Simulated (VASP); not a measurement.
Method: LDA (Ceperley-Alder, Perdew-Zunger), VASP's LDA PAW potentials (set 64) (plane waves; VASP 6.6.1).

VASP input:

INCAR:
```
# general
SYSTEM  = ZnS
PREC    = Accurate
ENCUT   = 500
LREAL   = .False.
LASPH   = .True.

# electronic loop
EDIFF   = 1E-6
NELM    = 100
ALGO    = Normal
LMAXMIX = 4

# smearing
ISMEAR  = 0
SIGMA   = 0.05

# ions
IBRION  = 2
NSW     = 40
ISIF    = 3
EDIFFG  = -0.02
PSTRESS = 300

# output
LWAVE   = .False.
LCHARG  = .False.
```

### KPOINTS
```
Automatic mesh
0
Gamma
9 9 9
0 0 0
```

POSCAR:
```
ZnS
1
    0.0000000000     2.4685306948     2.4685306948
    2.4685306948    -0.0000000000     2.4685306948
    2.4685306948     2.4685306948     0.0000000000
Zn S
1 1
Direct
  0.0000000000   0.0000000000   0.0000000000
  0.2500000000   0.2500000000   0.2500000000
```

POTCAR, in this order: Zn S (LDA.64 set). Program: vasp_std.

Output of the run:

File OUTCAR:
```
 ion  position               nearest neighbor table
   1  0.000  0.000  0.000-   2 2.14   2 2.14   2 2.14   2 2.14
   2  0.250  0.250  0.250-   1 2.14   1 2.14   1 2.14   1 2.14
  LATTYP: Found a face centered cubic cell.
 ALAT       =     4.9370613896
 Subroutine PRICEL returns:
 Original cell was already a primitive cell.
 Subroutine GETGRP returns: Found 24 space group operations
The static configuration has the point symmetry T_d .
The dynamic configuration has the point symmetry T_d .
 Subroutine INISYM returns: Found 24 space group operations
 Subroutine IBZKPT returns following result:
 Found     35 irreducible k-points:

 Following reciprocal coordinates:
            Coordinates               Weight
  0.000000  0.000000  0.000000      1.000000
  0.111111  0.000000  0.000000      8.000000
  0.222222  0.000000  0.000000      8.000000
  0.333333  0.000000  0.000000      8.000000
  0.444444  0.000000  0.000000      8.000000
  0.111111  0.111111  0.000000      6.000000
  0.222222  0.111111  0.000000     24.000000
  0.333333  0.111111  0.000000     24.000000
  0.444444  0.111111  0.000000     24.000000
 -0.444444  0.111111  0.000000     24.000000
 -0.333333  0.111111  0.000000     24.000000
 -0.222222  0.111111  0.000000     24.000000
 -0.111111  0.111111  0.000000     12.000000
  0.222222  0.222222  0.000000      6.000000
  0.333333  0.222222  0.000000     24.000000
  0.444444  0.222222  0.000000     24.000000
 -0.444444  0.222222  0.000000     24.000000
 -0.333333  0.222222  0.000000     24.000000
 -0.222222  0.222222  0.000000     12.000000
  0.333333  0.333333  0.000000      6.000000
  0.444444  0.333333  0.000000     24.000000
 -0.444444  0.333333  0.000000     24.000000
 -0.333333  0.333333  0.000000     12.000000
  0.444444  0.444444  0.000000      6.000000
...
```

OSZICAR:
```
       N       E                     dE             d eps       ncg     rms          rms(c)
DAV:   1     0.899743326370E+02    0.89974E+02   -0.93155E+03   918   0.180E+03
DAV:   2    -0.243170714450E+01   -0.92406E+02   -0.87362E+02   955   0.297E+02
DAV:   3    -0.814492839989E+01   -0.57132E+01   -0.56910E+01  1155   0.752E+01
DAV:   4    -0.821127433862E+01   -0.66346E-01   -0.66323E-01  1005   0.844E+00
DAV:   5    -0.821215962665E+01   -0.88529E-03   -0.88527E-03  1125   0.102E+00    0.121E+01
DAV:   6    -0.770988181739E+01    0.50228E+00   -0.11829E+00  1158   0.469E+01    0.879E+00
DAV:   7    -0.766797673770E+01    0.41905E-01   -0.59164E-01   990   0.916E+00    0.389E+00
DAV:   8    -0.765966728261E+01    0.83095E-02   -0.11631E-02  1181   0.240E+00    0.106E+00
DAV:   9    -0.765822644512E+01    0.14408E-02   -0.32187E-03   990   0.572E-01    0.117E-01
DAV:  10    -0.765822820060E+01   -0.17555E-05   -0.17536E-04  1080   0.168E-01    0.115E-01
DAV:  11    -0.765824185908E+01   -0.13658E-04   -0.16949E-05  1386   0.154E-01    0.740E-02
DAV:  12    -0.765822822863E+01    0.13630E-04   -0.41979E-05  1372   0.165E-01    0.345E-02
DAV:  13    -0.765822860274E+01   -0.37410E-06   -0.41344E-06   945   0.188E-02
   1 F= -.20250144E+01 E0= -.20250144E+01  d E =-.202501E+01
       N       E                     dE             d eps       ncg     rms          rms(c)
DAV:   1    -0.764070693335E+01    0.17521E-01   -0.29027E-02  1100   0.472E+00    0.364E-01
DAV:   2    -0.763851733559E+01    0.21896E-02   -0.78197E-03  1085   0.343E+00    0.155E-01
DAV:   3    -0.763825572190E+01    0.26161E-03   -0.30452E-04  1229   0.369E-01    0.744E-02
DAV:   4    -0.763817842549E+01    0.77296E-04   -0.86003E-05  1115   0.162E-01    0.300E-02
DAV:   5    -0.763817326389E+01    0.51616E-05   -0.84305E-06  1380   0.460E-02    0.152E-02
DAV:   6    -0.763817110869E+01    0.21552E-05   -0.22515E-06   752   0.322E-02    0.185E-03
DAV:   7    -0.763817119912E+01   -0.90431E-07   -0.91822E-07   499   0.987E-03
   2 F= -.20249722E+01 E0= -.20249722E+01  d E =0.422449E-04
       N       E                     dE             d eps       ncg     rms          rms(c)
DAV:   1    -0.765077095319E+01   -0.12600E-01   -0.98292E-03  1100   0.276E+00    0.211E-01
DAV:   2    -0.765003124258E+01    0.73971E-03   -0.25902E-03  1080   0.195E+00    0.900E-02
DAV:   3    -0.764994233999E+01    0.88903E-04   -0.10018E-04  1161   0.195E-01    0.433E-02
DAV:   4    -0.764991621747E+01    0.26123E-04   -0.27135E-05  1100   0.914E-02    0.175E-02
DAV:   5    -0.764991439038E+01    0.18271E-05   -0.20574E-06   612   0.263E-02    0.936E-03
DAV:   6    -0.764991377600E+01    0.61438E-06   -0.21174E-06   718   0.185E-02
   3 F= -.20250562E+01 E0= -.20250562E+01  d E =-.417953E-04
```

File OUTCAR:
```
------------------------ aborting loop because EDIFF is reached ----------------------------------------
  FORCE on cell =-STRESS in cart. coord.  units (eV):
  Direction    XX          YY          ZZ          XY          YZ          ZX
  --------------------------------------------------------------------------------------
  Total        5.6295366      5.6295366      5.6295366     -0.0000000      0.0000000      0.0000000
  in kB      300.2495571    300.2495571    300.2495571     -0.0000000      0.0000000      0.0000000
  external PRESSURE =       0.2495571 kB  Pullay stress =     300.0000000 kB
  volume of cell :       30.04
      direct lattice vectors                 reciprocal lattice vectors
     0.000000000  2.467309439  2.467309439    -0.202649896  0.202649896  0.202649896
     2.467309439  0.000000000  2.467309439     0.202649896 -0.202649896  0.202649896
     2.467309439  2.467309439  0.000000000     0.202649896  0.202649896 -0.202649896
  FREE ENERGIE OF THE ION-ELECTRON SYSTEM (eV)
  ---------------------------------------------------
  free  energy   TOTEN  =        -7.6499137760 eV

  energy  without entropy=       -7.6499137760  energy(sigma->0) =       -7.64991378
  enthalpy is  TOTEN    =        -2.0250562238 eV   P V=        5.6248575522

 reached required accuracy - stopping structural energy minimisation
```
(Selected blocks of OUTCAR.)

### CONTCAR
```
ZnS
   1.00000000000000
     0.0000000000000000    2.4673094389745551    2.4673094389745551
     2.4673094389745551    0.0000000000000000    2.4673094389745551
     2.4673094389745551    2.4673094389745551    0.0000000000000000
  Zn              S
     1     1
Direct
     0.0000000000000000    0.0000000000000000    1.0000000000000000
     0.2500000000000000    0.2500000000000000    0.2500000000000000
```

OUTCAR:
```
 val. band max:        4.9595209227   @ k =   0.0000   0.0000   0.0000

 cond. band min:       7.5060428878   @ k =   0.4444   0.4444   0.0000


 Fermi energy:         5.1674083541

 k-point     1 :       0.0000    0.0000    0.0000
  band No.  band energies     occupation
      1     -10.4653      2.00000
      2      -3.0716      2.00000
      3      -3.0716      2.00000
      4      -3.0716      2.00000
      5      -2.2267      2.00000
      6      -2.2267      2.00000
      7       4.9595      2.00000
      8       4.9595      2.00000
      9       4.9595      2.00000
     10       8.1427      0.00000
     11      10.8598      0.00000
     12      10.8598      0.00000
     13      10.8598      0.00000

 k-point     2 :       0.1111    0.0000    0.0000
  band No.  band energies     occupation
      1     -10.3207      2.00000
      2      -3.0927      2.00000
      3      -3.0436      2.00000
      4      -3.0436      2.00000
      5      -2.2305      2.00000
      6      -2.2305      2.00000
      7       3.8120      2.00000
      8       4.7622      2.00000
      9       4.7622      2.00000
     10       8.7841      0.00000
     11      10.9941      0.00000
     12      11.1591      0.00000
     13      11.1591      0.00000

 k-point     3 :       0.2222    0.0000    0.0000
  band No.  band energies     occupation
      1      -9.9213      2.00000
      2      -3.1197      2.00000
      3      -2.9788      2.00000
      4      -2.9788      2.00000
      5      -2.2298      2.00000
      6      -2.2298      2.00000
      7       1.8094      2.00000
      8       4.3248      2.00000
      9       4.3248      2.00000
     10       8.9864      0.00000
     11      11.6412      0.00000
     12      11.6412      0.00000
     13      12.0951      0.00000

 k-point     4 :       0.3333    0.0000    0.0000
  band No.  band energies     occupation
      1      -9.3902      2.00000
      2      -3.0480      2.00000
      3      -2.9199      2.00000
...
```

The compound is ZnS in the zinc blende structure. This run relaxes it under an external pressure of 30 GPa. At this pressure the stable phase of ZnS is rocksalt, so the zinc blende cell here is a metastable one. Symmetry was kept, so distortions that lower it aren't found. The 9×9×9 mesh doesn't contain the X point, so the conduction band minimum printed is only the lowest on the mesh.
